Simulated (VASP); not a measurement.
These are PBE GGA with D3 dispersion (zero damping), VASP's PBE PAW potentials (set 64) (plane waves; VASP) values and carry that method's errors.

VASP input:

KPOINTS:
```
Automatic mesh
0
Gamma
10 10 10
0 0 0
```

File POSCAR:
```
Sn
1
    0.0000000000     3.2735064429     3.2735064429
    3.2735064429     0.0000000000     3.2735064429
    3.2735064429     3.2735064429     0.0000000000
Sn
2
Direct
  0.0000000000   0.0000000000   0.0000000000
  0.2500000000   0.2500000000   0.2500000000
```

### INCAR
```
! general
SYSTEM  = Sn
PREC    = Accurate
ENCUT   = 520   ! plane-wave cut-off (eV)
LREAL   = .FALSE.   ! projection in real space or not
LASPH   = .TRUE.   ! aspherical one-centre terms

! electronic loop
EDIFF   = 1E-7   ! SCF stop (eV)
NELM    = 100   ! most electronic steps
ALGO    = Normal
LMAXMIX = 4   ! l cut-off of mixed one-centre charges

! smearing
ISMEAR  = 1
SIGMA   = 0.1

! functional
GGA     = PE
IVDW    = 11   ! D3, zero damping

! ions
ISIF    = 2

! output
LWAVE   = .FALSE.
LCHARG  = .FALSE.
```

POTCAR, in this order: Sn_d (PBE.64 set). Program: vasp_std.

The resulting files:

**OSZICAR**
```
       N       E                     dE             d eps       ncg     rms          rms(c)
DAV:   1     0.209941510707E+03    0.20994E+03   -0.15135E+04  1694   0.219E+03
DAV:   2     0.128512109318E+02   -0.19709E+03   -0.19467E+03  1702   0.448E+02
DAV:   3    -0.705394025780E+01   -0.19905E+02   -0.19712E+02  1926   0.148E+02
DAV:   4    -0.769902088918E+01   -0.64508E+00   -0.64450E+00  1880   0.289E+01
DAV:   5    -0.772429454350E+01   -0.25274E-01   -0.25273E-01  2314   0.540E+00    0.313E+00
DAV:   6    -0.768605207312E+01    0.38242E-01   -0.29500E-02  2022   0.240E+00    0.183E+00
DAV:   7    -0.766749212417E+01    0.18560E-01   -0.48944E-02  1832   0.252E+00    0.168E-01
DAV:   8    -0.766922656647E+01   -0.17344E-02   -0.52059E-03  1804   0.923E-01    0.602E-02
DAV:   9    -0.766965975980E+01   -0.43319E-03   -0.61528E-04  2054   0.160E-01    0.171E-02
DAV:  10    -0.766967394900E+01   -0.14189E-04   -0.40580E-05  1976   0.627E-02    0.574E-03
DAV:  11    -0.766967830640E+01   -0.43574E-05   -0.83811E-06  1774   0.189E-02    0.163E-03
DAV:  12    -0.766967847905E+01   -0.17265E-06   -0.20435E-07  1428   0.387E-03    0.545E-04
DAV:  13    -0.766967843756E+01    0.41486E-07   -0.54995E-08  1316   0.185E-03
   1 F= -.80387991E+01 E0= -.80387306E+01  d E =-.205631E-03
```

**OUTCAR**
```
------------------------ aborting loop because EDIFF is reached ----------------------------------------
 Edisp (eV)   -0.36912
  FORCE on cell =-STRESS in cart. coord.  units (eV):
  Direction    XX          YY          ZZ          XY          YZ          ZX
  --------------------------------------------------------------------------------------
  Total       0.52543     0.52543     0.52543    -0.00000     0.00000     0.00000
  in kB      11.99921    11.99921    11.99921    -0.00000     0.00000     0.00000
  external pressure =       12.00 kB  Pullay stress =        0.00 kB
  volume of cell :       70.16
      direct lattice vectors                 reciprocal lattice vectors
     0.000000000  3.273506443  3.273506443    -0.152741413  0.152741413  0.152741413
     3.273506443  0.000000000  3.273506443     0.152741413 -0.152741413  0.152741413
     3.273506443  3.273506443  0.000000000     0.152741413  0.152741413 -0.152741413
 POSITION                                       TOTAL-FORCE (eV/Angst)
 -----------------------------------------------------------------------------------
      0.00000      0.00000      0.00000        -0.000000     -0.000000     -0.000000
      1.63675      1.63675      1.63675         0.000000      0.000000      0.000000
 -----------------------------------------------------------------------------------
    total drift:                                0.000000      0.000000      0.000000
  FREE ENERGIE OF THE ION-ELECTRON SYSTEM (eV)
  ---------------------------------------------------
  free  energy   TOTEN  =        -8.0387991376 eV

  energy  without entropy=       -8.0385935069  energy(sigma->0) =       -8.03873059
```
(Selected blocks of OUTCAR.)

The compound is Sn in the diamond structure, grey tin, stable below 13 °C. This cell is one point of a volume scan, at 0.97 of the reference volume.
